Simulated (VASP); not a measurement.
VASP runs on MnO (space group Fm-3m) share one base input (PBEsol GGA, plane waves, VASP's PBE PAW potentials (set 64)) and change the settings named in each case.

**KPOINTS**
```
K-points
0
gamma
7 7 7
0.5 0.5 0.5
```

### INCAR
```
# general
SYSTEM =MnO
PREC   =Accurate
ENCUT  =400   # plane-wave cut-off (eV)
LREAL  =.FALSE.
LASPH  =.TRUE.

# electronic loop
EDIFF  =1E-6   # SCF stop (eV)
NELM   =100   # most electronic steps
ALGO   =Normal   # blocked Davidson
LMAXMIX=4

# smearing
ISMEAR =-1   # Fermi-Dirac
SIGMA  =0.1

# functional
GGA    =PS

# spin
ISPIN  =2   # spin-polarised

# ions
ISIF   =2

# output
LWAVE  =.FALSE.
LCHARG =.FALSE.
LORBIT =11   # lm-projected
```

POSCAR:
```
MnO
1
    0.0000000000     2.1809890000     2.1809890000
    2.1809890000     0.0000000000     2.1809890000
    2.1809890000     2.1809890000     0.0000000000
Mn O
1 1
Direct
  0.0000000000   0.0000000000   0.0000000000
  0.5000000000   0.5000000000   0.5000000000
```

POTCAR, in this order: Mn_pv O (PBE.64 set). Program: vasp_std. The INCAR's line for the spin-polarised start is left out here.

| change | E(σ→0) (eV/atom) | pressure (GPa) | moment (μB) | −TS (eV) |
|---|---|---|---|---|
| base run | -8.6285 | -7.73 | 4.55 | -0.0353 |
| ISYM = 0 | -8.6285 | -7.73 | 4.55 | -0.0353 |
| ENCUT = 280 | -8.6840 | -54.62 | 4.56 | -0.0348 |
| EDIFF = 1E-03 | -8.6285 | -8.48 | 4.55 | -0.0351 |
| IVDW = 12 | -8.7927 | -10.34 | 4.55 | -0.0353 |
| GGA = 91 | -8.1218 | -1.99 | 4.49 | -0.0379 |
| LDAU = .TRUE., LDAUJ = 0 0, LDAUL = 2 -1, LDAUTYPE = 2, LDAUU = 2.0 0 | -8.3179 | 3.23 | 4.95 | -0.0101 |
| NBANDS = 18 | -8.6285 | -7.73 | 4.55 | -0.0353 |
 Energies of different potentials or functionals have different zeros. The pressures hold Pulay stress from the finite cutoff: the large negative value at ENCUT = 280 is such an artefact, not a real pull on the cell, and the values at 400 eV aren't free of it either.  The run has a spin-polarised start. With one Mn per cell the order is ferromagnetic, whereas MnO's ground state is antiferromagnetic, which this cell can't hold.

Left out are runs that ran out of time, are held back, or changed the cell or the kind of run, fixed moments of cells without a moment, rows past the twelfth, gaps on odd meshes, pressures of charged cells and columns that move by less than the noise.

The structure comes from a computed database's MnO entry; how it stands against other phases isn't given here. The cell was not relaxed at this level, its lattice was scaled by up to 2.5 %.
